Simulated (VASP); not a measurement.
These are PBEsol GGA, VASP's PBE PAW potentials (set 64) (plane waves; VASP) values and carry that method's errors.

VASP input:

### INCAR
```
ALGO = Normal
EDIFF = 1E-7
ENCUT = 530
GGA = PS
IBRION = 6
ISIF = 3
ISMEAR = 0
LASPH = T
LCHARG = F
LMAXMIX = 4
LREAL = F
LWAVE = F
NELM = 100
NFREE = 2
NSW = 1
POTIM = 0.015
PREC = Accurate
SIGMA = 0.05
SYSTEM = Te
```

File KPOINTS:
```
Automatic mesh
0
gamma
 5 5 4
```

**POSCAR**
```
Te
4.3285990
  0.9999999675   0.0000000000   0.0000000000
 -0.4999999838   0.8660253015   0.0000000000
  0.0000000000   0.0000000000   1.3784848264
Te
3
Cartesian
  0.2809590932   0.0000000000   0.2297479306
 -0.1404795466   0.2433176913   1.1487368958
  0.3595204372   0.6227076102   0.6892424132
```

POTCAR, in this order: Te (PBE.64 set). Program: vasp_std.

What VASP printed:

OSZICAR:
```
...
DAV:  10    -0.105631488910E+02    0.32718E-05   -0.18613E-08   459   0.984E-04    0.107E-04
DAV:  11    -0.105631489960E+02   -0.10499E-06   -0.47226E-09   449   0.500E-04    0.706E-05
DAV:  12    -0.105631491065E+02   -0.11050E-06   -0.97275E-10   444   0.258E-04    0.184E-05
DAV:  13    -0.105631492324E+02   -0.12592E-06   -0.30890E-10   444   0.145E-04    0.175E-05
DAV:  14    -0.105631494018E+02   -0.16943E-06   -0.10458E-10   444   0.848E-05    0.348E-06
DAV:  15    -0.105631494424E+02   -0.40560E-07   -0.35746E-11   444   0.504E-05
  10 F= -.10563149E+02 E0= -.10563149E+02  d E =-.187423E-09
       N       E                     dE             d eps       ncg     rms          rms(c)
DAV:   1    -0.105893526982E+02   -0.26203E-01   -0.94592E-01   898   0.517E+00    0.112E+00
DAV:   2    -0.105722665843E+02    0.17086E-01   -0.43392E-02   928   0.131E+00    0.365E-01
DAV:   3    -0.105641627774E+02    0.81038E-02   -0.10700E-02   983   0.620E-01    0.208E-01
DAV:   4    -0.105630288384E+02    0.11339E-02   -0.36506E-03   983   0.352E-01    0.615E-02
DAV:   5    -0.105630454419E+02   -0.16604E-04   -0.23872E-04   988   0.978E-02    0.373E-02
DAV:   6    -0.105630461073E+02   -0.66540E-06   -0.71848E-06  1008   0.192E-02    0.220E-02
DAV:   7    -0.105630464043E+02   -0.29693E-06   -0.19533E-06   898   0.106E-02    0.386E-03
DAV:   8    -0.105630463967E+02    0.75912E-08   -0.15193E-07   529   0.306E-03
  11 F= -.10563046E+02 E0= -.10563046E+02  d E =-.218274E-09
       N       E                     dE             d eps       ncg     rms          rms(c)
DAV:   1    -0.105764491542E+02   -0.13403E-01   -0.46236E-01  1386   0.332E+00    0.728E-01
DAV:   2    -0.105676325916E+02    0.88166E-02   -0.21641E-02  1456   0.912E-01    0.263E-01
DAV:   3    -0.105634616427E+02    0.41709E-02   -0.65630E-03  1471   0.483E-01    0.131E-01
DAV:   4    -0.105630989730E+02    0.36267E-03   -0.14557E-03  1566   0.222E-01    0.356E-02
DAV:   5    -0.105631002404E+02   -0.12675E-05   -0.70519E-05  1566   0.554E-02    0.218E-02
DAV:   6    -0.105631007094E+02   -0.46902E-06   -0.34748E-06  1556   0.128E-02    0.113E-02
DAV:   7    -0.105631008027E+02   -0.93251E-07   -0.83609E-07  1381   0.720E-03
  12 F= -.10563101E+02 E0= -.10563101E+02  d E =-.296454E-09
       N       E                     dE             d eps       ncg     rms          rms(c)
DAV:   1    -0.105899309201E+02   -0.26830E-01   -0.87068E-01  1376   0.492E+00    0.109E+00
DAV:   2    -0.105723407374E+02    0.17590E-01   -0.40553E-02  1421   0.127E+00    0.369E-01
DAV:   3    -0.105640003473E+02    0.83404E-02   -0.11829E-02  1491   0.648E-01    0.195E-01
DAV:   4    -0.105630904366E+02    0.90991E-03   -0.32340E-03  1581   0.331E-01    0.556E-02
DAV:   5    -0.105631001974E+02   -0.97609E-05   -0.18519E-04  1546   0.875E-02    0.330E-02
DAV:   6    -0.105631009069E+02   -0.70946E-06   -0.65592E-06  1591   0.181E-02    0.184E-02
DAV:   7    -0.105631012443E+02   -0.33743E-06   -0.18763E-06  1381   0.104E-02    0.178E-03
DAV:   8    -0.105631012472E+02   -0.29238E-08   -0.13131E-07   813   0.284E-03
  13 F= -.10563101E+02 E0= -.10563101E+02  d E =-.295444E-09
       N       E                     dE             d eps       ncg     rms          rms(c)
DAV:   1    -0.105764253424E+02   -0.13324E-01   -0.38665E-01   873   0.353E+00    0.326E-01
DAV:   2    -0.105726039630E+02    0.38214E-02   -0.15039E-02   953   0.790E-01    0.189E-01
DAV:   3    -0.105681577366E+02    0.44462E-02   -0.34230E-03   953   0.359E-01    0.657E-02
DAV:   4    -0.105669647678E+02    0.11930E-02   -0.14473E-03  1008   0.222E-01    0.149E-02
DAV:   5    -0.105669702789E+02   -0.55111E-05   -0.11490E-04   953   0.650E-02    0.871E-03
DAV:   6    -0.105669638016E+02    0.64773E-05   -0.30389E-06  1053   0.127E-02    0.358E-03
DAV:   7    -0.105669653457E+02   -0.15441E-05   -0.60729E-07   908   0.467E-03    0.125E-03
DAV:   8    -0.105669663715E+02   -0.10258E-05   -0.25063E-08   504   0.115E-03    0.267E-04
DAV:   9    -0.105669669948E+02   -0.62335E-06   -0.44494E-09   454   0.517E-04    0.106E-04
DAV:  10    -0.105669672918E+02   -0.29702E-06   -0.12508E-09   444   0.275E-04    0.367E-05
DAV:  11    -0.105669674782E+02   -0.18633E-06   -0.43267E-10   444   0.161E-04    0.997E-06
DAV:  12    -0.105669675347E+02   -0.56549E-07   -0.16854E-10   444   0.968E-05
  14 F= -.10566968E+02 E0= -.10566968E+02  d E =-.813371E-11
       N       E                     dE             d eps       ncg     rms          rms(c)
DAV:   1    -0.105658520781E+02    0.11154E-02   -0.29647E-01   858   0.317E+00    0.268E-01
DAV:   2    -0.105667259022E+02   -0.87382E-03   -0.95366E-03   993   0.655E-01    0.767E-02
DAV:   3    -0.105667271730E+02   -0.12708E-05   -0.10376E-04   983   0.839E-02    0.533E-02
DAV:   4    -0.105667288701E+02   -0.16971E-05   -0.19046E-05  1013   0.294E-02    0.140E-02
DAV:   5    -0.105667286977E+02    0.17246E-06   -0.18444E-06   938   0.933E-03    0.731E-03
DAV:   6    -0.105667286158E+02    0.81892E-07   -0.23344E-07   693   0.329E-03
  15 F= -.10566729E+02 E0= -.10566729E+02  d E =-.126584E-12
       N       E                     dE             d eps       ncg     rms          rms(c)
DAV:   1    -0.105663497780E+02    0.37892E-03   -0.19198E-01  1326   0.258E+00    0.165E-01
DAV:   2    -0.105669202265E+02   -0.57045E-03   -0.65058E-03  1486   0.540E-01    0.506E-02
DAV:   3    -0.105669193786E+02    0.84784E-06   -0.69496E-05  1559   0.690E-02    0.332E-02
DAV:   4    -0.105669169615E+02    0.24171E-05   -0.86984E-06  1546   0.201E-02    0.100E-02
DAV:   5    -0.105669168984E+02    0.63066E-07   -0.84947E-07  1486   0.607E-03
  16 F= -.10566917E+02 E0= -.10566917E+02  d E =-.181389E-11
       N       E                     dE             d eps       ncg     rms          rms(c)
DAV:   1    -0.105663345160E+02    0.58245E-03   -0.25131E-01  1331   0.286E+00    0.158E-01
DAV:   2    -0.105669281654E+02   -0.59365E-03   -0.77389E-03  1551   0.587E-01    0.611E-02
DAV:   3    -0.105669182538E+02    0.99116E-05   -0.10328E-04  1481   0.802E-02    0.320E-02
DAV:   4    -0.105669166642E+02    0.15896E-05   -0.13172E-05  1591   0.242E-02    0.791E-03
DAV:   5    -0.105669167903E+02   -0.12604E-06   -0.13867E-06  1421   0.764E-03    0.313E-03
DAV:   6    -0.105669167709E+02    0.19370E-07   -0.76485E-08   848   0.211E-03
  17 F= -.10566917E+02 E0= -.10566917E+02  d E =-.181716E-11
       N       E                     dE             d eps       ncg     rms          rms(c)
DAV:   1    -0.105661641246E+02    0.75267E-03   -0.19478E-01  1326   0.262E+00    0.202E-01
DAV:   2    -0.105666070188E+02   -0.44289E-03   -0.70666E-03  1611   0.570E-01    0.101E-01
DAV:   3    -0.105666163115E+02   -0.92927E-05   -0.22694E-04  1406   0.110E-01    0.984E-02
DAV:   4    -0.105666149814E+02    0.13301E-05   -0.12011E-05  1682   0.242E-02    0.667E-02
DAV:   5    -0.105666140567E+02    0.92473E-06   -0.35013E-06  1476   0.135E-02    0.770E-03
DAV:   6    -0.105666140213E+02    0.35367E-07   -0.44540E-07  1501   0.475E-03
  18 F= -.10566614E+02 E0= -.10566614E+02  d E =-.214384E-10
       N       E                     dE             d eps       ncg     rms          rms(c)
DAV:   1    -0.105663178714E+02    0.29619E-03   -0.23503E-01  1326   0.281E+00    0.396E-01
DAV:   2    -0.105665862058E+02   -0.26833E-03   -0.98964E-03  1561   0.671E-01    0.199E-01
DAV:   3    -0.105666208718E+02   -0.34666E-04   -0.58847E-04  1421   0.164E-01    0.150E-01
DAV:   4    -0.105666158195E+02    0.50523E-05   -0.28141E-05  1627   0.369E-02    0.742E-02
DAV:   5    -0.105666146373E+02    0.11823E-05   -0.53638E-06  1481   0.173E-02    0.118E-02
DAV:   6    -0.105666145062E+02    0.13103E-06   -0.65793E-07  1526   0.563E-03    0.634E-03
DAV:   7    -0.105666144665E+02    0.39779E-07   -0.14014E-07   753   0.227E-03
  19 F= -.10566614E+02 E0= -.10566614E+02  d E =-.214476E-10
```

### OUTCAR
```
------------------------ aborting loop because EDIFF is reached ----------------------------------------
  FORCE on cell =-STRESS in cart. coord.  units (eV):
  Direction    XX          YY          ZZ          XY          YZ          ZX
  --------------------------------------------------------------------------------------
  Total       -0.0029879     -0.0036662     -0.0041508     -0.0318130     -0.0004349      0.0734254
  in kB       -0.0494424     -0.0606662     -0.0686862     -0.5264308     -0.0071968      1.2150176
  external PRESSURE =      -0.0595983 kB  Pullay stress =       0.0000000 kB
  volume of cell :       96.82
      direct lattice vectors                 reciprocal lattice vectors
     4.328598859  0.000000000  0.000000000     0.231021638  0.133380416  0.000000000
    -2.164299430  3.748676254  0.000000000     0.000000000  0.266760833  0.000000000
     0.000000000  0.000000000  5.966908041     0.000000000  0.000000000  0.167590986
 POSITION                                       TOTAL-FORCE (eV/Angst)
 -----------------------------------------------------------------------------------
      1.21616      0.00000      0.97949         0.008793     -0.008067      0.076144
     -0.60808      1.05322      4.97242        -0.011392      0.011155     -0.038884
      1.55622      2.69545      2.98345         0.002599     -0.003088     -0.037260
 -----------------------------------------------------------------------------------
    total drift:                                0.000016      0.000031     -0.000063
  FREE ENERGIE OF THE ION-ELECTRON SYSTEM (eV)
  ---------------------------------------------------
  free  energy   TOTEN  =       -10.5666144665 eV

  energy  without entropy=      -10.5666144664  energy(sigma->0) =      -10.56661447

   1 f  =    3.895653 THz    24.477112 2PiTHz  129.945009 cm-1    16.111121 meV
             X         Y         Z           dx          dy          dz
      1.216159  0.000000  0.994487     0.146864   -0.002003    0.010754
     -0.608080  1.053225  4.972421    -0.075315   -0.126275   -0.689124
      1.556220  2.695452  2.983454    -0.071848    0.128274    0.678370

   2 f  =    3.895653 THz    24.477112 2PiTHz  129.945009 cm-1    16.111121 meV
             X         Y         Z           dx          dy          dz
      1.216159  0.000000  0.994487     0.002000    0.147064   -0.789523
     -0.608080  1.053225  4.972421     0.126272   -0.075116    0.385448
      1.556220  2.695452  2.983454    -0.128277   -0.071649    0.404074

   3 f  =    3.196336 THz    20.083173 2PiTHz  106.618301 cm-1    13.218979 meV
             X         Y         Z           dx          dy          dz
      1.216159  0.000000  0.994487    -0.577350   -0.000000   -0.000000
     -0.608080  1.053225  4.972421     0.288675   -0.500000   -0.000000
      1.556220  2.695452  2.983454     0.288675    0.500000    0.000000

   4 f  =    2.621484 THz    16.471273 2PiTHz   87.443309 cm-1    10.841584 meV
             X         Y         Z           dx          dy          dz
      1.216159  0.000000  0.994487    -0.000000   -0.577350   -0.000185
     -0.608080  1.053225  4.972421     0.500000    0.288675   -0.000185
      1.556220  2.695452  2.983454    -0.500000    0.288675   -0.000185

   5 f  =    2.506272 THz    15.747373 2PiTHz   83.600242 cm-1    10.365104 meV
             X         Y         Z           dx          dy          dz
      1.216159  0.000000  0.994487     0.558141   -0.002267   -0.000844
     -0.608080  1.053225  4.972421    -0.281308   -0.482391    0.180430
      1.556220  2.695452  2.983454    -0.277382    0.484655   -0.179587

   6 f  =    2.506272 THz    15.747373 2PiTHz   83.600242 cm-1    10.365104 meV
             X         Y         Z           dx          dy          dz
      1.216159  0.000000  0.994487     0.002265    0.558508    0.207856
     -0.608080  1.053225  4.972421     0.482388   -0.280942   -0.103197
      1.556220  2.695452  2.983454    -0.484656   -0.277017   -0.104659

   7 f/i=    0.000841 THz     0.005285 2PiTHz    0.028059 cm-1     0.003479 meV
             X         Y         Z           dx          dy          dz
      1.216159  0.000000  0.994487     0.000000   -0.000185    0.577350
     -0.608080  1.053225  4.972421     0.000160    0.000093    0.577350
      1.556220  2.695452  2.983454    -0.000160    0.000093    0.577350

   8 f/i=    0.001041 THz     0.006542 2PiTHz    0.034732 cm-1     0.004306 meV
             X         Y         Z           dx          dy          dz
      1.216159  0.000000  0.994487     0.000267   -0.577148   -0.000070
     -0.608080  1.053225  4.972421     0.000442   -0.577451    0.000035
      1.556220  2.695452  2.983454     0.000092   -0.577451    0.000035

   9 f/i=    0.001041 THz     0.006542 2PiTHz    0.034732 cm-1     0.004306 meV
             X         Y         Z           dx          dy          dz
      1.216159  0.000000  0.994487     0.577553    0.000267    0.000000
     -0.608080  1.053225  4.972421     0.577249    0.000092   -0.000061
      1.556220  2.695452  2.983454     0.577249    0.000442    0.000061

 ELASTIC MODULI CONTR FROM IONIC RELAXATION (kBar)
 Direction    XX          YY          ZZ          XY          YZ          ZX
 --------------------------------------------------------------------------------
 XX        -200.5272    -62.3914   -163.9482     -0.0000     97.3184      0.0000
 YY         -62.3914   -200.5271   -163.9482     -0.0000    -97.3184     -0.0000
 ZZ        -163.9482   -163.9482   -204.4665     -0.0000      0.0000      0.0000
 XY          -0.0000     -0.0000     -0.0000    -69.0679     -0.0000     97.3185
 YZ          97.3184    -97.3184      0.0000     -0.0000   -152.2854     -0.0000
 ZX           0.0000     -0.0000      0.0000     97.3185     -0.0000   -152.2857
 --------------------------------------------------------------------------------

 TOTAL ELASTIC MODULI (kBar)
 Direction    XX          YY          ZZ          XY          YZ          ZX
 --------------------------------------------------------------------------------
 XX         510.7969    138.4904    336.2148      0.0000   -178.0679     -0.0000
 YY         138.4904    510.7968    336.2147      0.0000    178.0678      0.0000
 ZZ         336.2148    336.2147    884.9205      0.0000      0.0000      0.0000
 XY           0.0000      0.0000      0.0000    186.1532      0.0000   -178.0678
 YZ        -178.0679    178.0678      0.0000      0.0000    447.8649      0.0000
 ZX          -0.0000      0.0000      0.0000   -178.0678      0.0000    447.8647
 --------------------------------------------------------------------------------
```
(Selected blocks of OUTCAR.)

Finite-difference elastic constants of metals are sensitive to mesh and smearing; shear constants can be off by tens of GPa.

The structure comes from a measured Te entry (P3_221) of the Crystallography Open Database, whose conditions weren't checked. It was relaxed first.
